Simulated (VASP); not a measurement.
Input for VASP

**INCAR**
```
SYSTEM = CdI2
PREC = Accurate
ENCUT = 400
EDIFF = 1E-6
NELM = 100
ALGO = Normal
LREAL = .FALSE.
LASPH = .TRUE.
ISMEAR = 0
SIGMA = 0.05
GGA = PE
LMAXMIX = 4
LWAVE = .FALSE.
LCHARG = .FALSE.
ISIF = 2
ISPIN = 2
MAGMOM = 1.0 1.0 1.0 1.0 1.0
```

POSCAR:
```
CdI2
1
    2.1200000000    -3.6719480000     0.0000000000
    2.1200000000     3.6719480000     0.0000000000
    0.0000000000     0.0000000000     6.8600000000
Cd I
1 2
Direct
  0.0000000000   0.0000000000   0.0000000000
  0.3333330000   0.6666670000   0.2490000000
  0.6666670000   0.3333330000   0.7510000000
```

KPOINTS:
```
Automatic mesh
0
Gamma
5 5 3
0 0 0
```

POTCAR, in this order: Cd I (PBE.64 set). Program: vasp_std.

Task: One choice in this input is risky. Which, and does it do harm here?

Result: The risk: MAGMOM holds more values than there are atoms. Here it does no harm: the run (PBE GGA, plane waves, VASP's PBE PAW potentials (set 64)) converges to the same energy and pressure as with the safe setting.
OSZICAR:
```
       N       E                     dE             d eps       ncg     rms          rms(c)
DAV:   1     0.140482080248E+03    0.14048E+03   -0.98066E+03   912   0.928E+02
DAV:   2     0.257013362662E+01   -0.13791E+03   -0.13384E+03  1118   0.234E+02
DAV:   3    -0.522957941130E+01   -0.77997E+01   -0.77767E+01  1068   0.568E+01
DAV:   4    -0.535559683355E+01   -0.12602E+00   -0.12600E+00  1271   0.687E+00
DAV:   5    -0.535635151350E+01   -0.75468E-03   -0.75467E-03  1083   0.542E-01    0.909E+00
DAV:   6    -0.536736770026E+01   -0.11016E-01   -0.96140E-01   950   0.855E+00    0.605E+00
DAV:   7    -0.547003349908E+01   -0.10267E+00   -0.22194E-01   988   0.311E+00    0.385E+00
DAV:   8    -0.547126759680E+01   -0.12341E-02   -0.54828E-02   976   0.144E+00    0.154E+00
DAV:   9    -0.547272751551E+01   -0.14599E-02   -0.47526E-03  1034   0.586E-01    0.306E-01
DAV:  10    -0.547426875181E+01   -0.15412E-02   -0.28653E-03   938   0.289E-01    0.144E-01
DAV:  11    -0.547434748708E+01   -0.78735E-04   -0.26895E-04  1052   0.104E-01    0.745E-02
DAV:  12    -0.547436280162E+01   -0.15315E-04   -0.10862E-05  1074   0.244E-02    0.279E-02
DAV:  13    -0.547436789216E+01   -0.50905E-05   -0.34343E-06  1027   0.129E-02    0.164E-02
DAV:  14    -0.547437024940E+01   -0.23572E-05   -0.33048E-06   969   0.135E-02    0.252E-03
DAV:  15    -0.547437034505E+01   -0.95657E-07   -0.21449E-07   591   0.349E-03
   1 F= -.54743703E+01 E0= -.54743703E+01  d E =-.161649E-16  mag=    -0.0000
```

The compound is CdI2 in the 1T layered structure. The cell was not relaxed at this level.
